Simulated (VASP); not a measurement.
Computed with PBE GGA, VASP's PBE PAW potentials (set 64) (plane waves; VASP 6.6.1).

The input files of a VASP run:

### KPOINTS
```
Automatic mesh
0
Gamma
5 4 1
0 0 0
```

### INCAR
```
! general
SYSTEM   =  MgSe(110) slab
PREC     =  Normal
ENCUT    =  400   ! plane-wave cut-off (eV)
LREAL    =  .FALSE.
LASPH    =  .TRUE.   ! aspherical one-centre terms

! electronic loop
EDIFF    =  1E-6
NELM     =  100   ! most electronic steps
NELMIN   =  4
ALGO     =  Normal   ! blocked Davidson
LMAXMIX  =  4   ! l cut-off of mixed one-centre charges

! smearing
ISMEAR   =  0
SIGMA    =  0.05

! functional
GGA      =  PE   ! PBE

! output
LWAVE    =  .FALSE.
LCHARG   =  .FALSE.
LORBIT   =  11   ! lm-projected
LVHAR    =  .TRUE.

! other
LDIPOL   =  .TRUE.
IDIPOL   =  3
DIPOL    =  0.5 0.5 0.5
```

POSCAR:
```
MgSe(110) slab
1
    3.8919606526     0.0000000000     0.0000000000
    0.0000000000     5.5040635752     0.0000000000
    0.0000000000     0.0000000000    30.6888963885
Mg Se
8 8
Direct
  0.0000000000   0.0000000000   0.2880993058
  0.5000000000   0.5000000000   0.3330866344
  0.0000000000   0.0000000000   0.4092860793
  0.5000000000   0.5000000000   0.4650126852
  0.0000000000   0.0000000000   0.5349873148
  0.5000000000   0.5000000000   0.5907139207
  0.0000000000   0.0000000000   0.6669133656
  0.5000000000   0.5000000000   0.7119006942
  0.5000000000   0.0000000000   0.3430038405
  0.0000000000   0.5000000000   0.2744581215
  0.5000000000   0.0000000000   0.4696793562
  0.0000000000   0.5000000000   0.4035003139
  0.5000000000   0.0000000000   0.5964996861
  0.0000000000   0.5000000000   0.5303206438
  0.5000000000   0.0000000000   0.7255418785
  0.0000000000   0.5000000000   0.6569961595
```

POTCAR, in this order: Mg Se (PBE.64 set). Program: vasp_std. Read from the step before: WAVECAR.

The resulting files:

### OSZICAR
```
       N       E                     dE             d eps       ncg     rms          rms(c)
DAV:   1    -0.580440461126E+02   -0.58044E+02   -0.11397E-04   837   0.423E-02    0.119E-02
DAV:   2    -0.580440373412E+02    0.87714E-05   -0.32622E-05   863   0.253E-02    0.680E-03
DAV:   3    -0.580440353624E+02    0.19788E-05   -0.81712E-06   876   0.103E-02    0.379E-03
DAV:   4    -0.580440353702E+02   -0.78371E-08   -0.23179E-06   632   0.529E-03
   1 F= -.58044035E+02 E0= -.58044035E+02  d E =-.143330E-11
```

File OUTCAR:
```
------------------------ aborting loop because EDIFF is reached ----------------------------------------
  FORCE on cell =-STRESS in cart. coord.  units (eV):
  Direction    XX          YY          ZZ          XY          YZ          ZX
  --------------------------------------------------------------------------------------
  Total        4.2299399     -7.7393989      0.0723018      0.0000000      0.0000000      0.0000000
  in kB       10.3088834    -18.8618663      0.1762085      0.0000000      0.0000000      0.0000000
  external PRESSURE =      -2.7922582 kB  Pullay stress =       0.0000000 kB
  volume of cell :      657.41
      direct lattice vectors                 reciprocal lattice vectors
     3.891960653  0.000000000  0.000000000     0.256939905  0.000000000  0.000000000
     0.000000000  5.504063575  0.000000000     0.000000000  0.181683948  0.000000000
     0.000000000  0.000000000 30.688896389     0.000000000  0.000000000  0.032585075
 POSITION                                       TOTAL-FORCE (eV/Angst)
 -----------------------------------------------------------------------------------
      0.00000      0.00000      8.84145         0.000000      0.000000     -0.005759
      1.94598      2.75203     10.22206         0.000000      0.000000      0.002976
      0.00000      0.00000     12.56054         0.000000      0.000000      0.000187
      1.94598      2.75203     14.27073         0.000000      0.000000     -0.019433
      0.00000      0.00000     16.41817         0.000000      0.000000      0.019433
      1.94598      2.75203     18.12836         0.000000      0.000000     -0.000187
      0.00000      0.00000     20.46684         0.000000      0.000000     -0.002976
      1.94598      2.75203     21.84745         0.000000      0.000000      0.005759
      1.94598      0.00000     10.52641         0.000000      0.000000     -0.006215
      0.00000      2.75203      8.42282         0.000000      0.000000      0.005535
      1.94598      0.00000     14.41394         0.000000      0.000000     -0.013370
      0.00000      2.75203     12.38298         0.000000      0.000000     -0.006785
      1.94598      0.00000     18.30592         0.000000      0.000000      0.006785
      0.00000      2.75203     16.27496         0.000000      0.000000      0.013370
      1.94598      0.00000     22.26608         0.000000      0.000000     -0.005535
      0.00000      2.75203     20.16249         0.000000      0.000000      0.006215
 -----------------------------------------------------------------------------------
    total drift:                                0.000000      0.000000      0.000000
  FREE ENERGIE OF THE ION-ELECTRON SYSTEM (eV)
  ---------------------------------------------------
  free  energy   TOTEN  =       -58.0440353702 eV

  energy  without entropy=      -58.0440353702  energy(sigma->0) =      -58.04403537

 total charge

# of ion       s       p       d       tot
------------------------------------------
    1        0.157   0.110   0.027   0.294
    2        0.147   0.120   0.031   0.299
    3        0.141   0.116   0.032   0.289
    4        0.141   0.117   0.032   0.290
    5        0.141   0.117   0.032   0.290
    6        0.141   0.116   0.032   0.289
    7        0.147   0.120   0.031   0.299
    8        0.157   0.110   0.027   0.294
    9        1.438   2.503   0.013   3.954
   10        1.439   2.419   0.010   3.867
   11        1.435   2.494   0.012   3.940
   12        1.436   2.474   0.011   3.921
   13        1.436   2.474   0.011   3.921
   14        1.435   2.494   0.012   3.940
   15        1.439   2.419   0.010   3.867
   16        1.438   2.503   0.013   3.954
--------------------------------------------------
tot         12.666  20.707   0.334  33.708
```
(Selected blocks of OUTCAR.)

### OUTCAR
```
 val. band max:       -0.7304309649   @ k =   0.0000   0.0000   0.0000

 cond. band min:       0.4391006621   @ k =   0.0000   0.0000   0.0000


 Fermi energy:        -0.4992454689

 k-point     1 :       0.0000    0.0000    0.0000
  band No.  band energies     occupation
      1     -13.8442      2.00000
      2     -13.7147      2.00000
      3     -13.4276      2.00000
      4     -12.8874      2.00000
      5     -12.5108      2.00000
      6     -12.4817      2.00000
      7     -12.1922      2.00000
      8     -12.1904      2.00000
      9      -5.0835      2.00000
     10      -4.8334      2.00000
     11      -4.7961      2.00000
     12      -4.6777      2.00000
     13      -4.3390      2.00000
     14      -4.2881      2.00000
     15      -3.7858      2.00000
     16      -3.5764      2.00000
     17      -3.3944      2.00000
     18      -2.8412      2.00000
     19      -2.8361      2.00000
     20      -2.7944      2.00000
     21      -2.6725      2.00000
     22      -2.3591      2.00000
     23      -2.2102      2.00000
     24      -2.0399      2.00000
     25      -1.7115      2.00000
     26      -1.6380      2.00000
     27      -1.5507      2.00000
     28      -1.2177      2.00000
     29      -1.1748      2.00000
     30      -1.0739      2.00000
     31      -0.7307      2.00000
     32      -0.7304      2.00000
     33       0.4391      0.00000
     34       0.5412      0.00000
     35       1.3558      0.00000
     36       1.8967      0.00000
     37       2.3583      0.00000
     38       2.6493      0.00000
     39       3.0700      0.00000
     40       3.5581      0.00000
     41       3.6818      0.00000

 k-point     2 :       0.2000    0.0000    0.0000
  band No.  band energies     occupation
      1     -13.6466      2.00000
      2     -13.5384      2.00000
      3     -13.2702      2.00000
      4     -12.7772      2.00000
      5     -12.4616      2.00000
      6     -12.4543      2.00000
      7     -12.1167      2.00000
...
```

The cell is a thin slab with vacuum, built from MgSe (rock salt): (110) face.
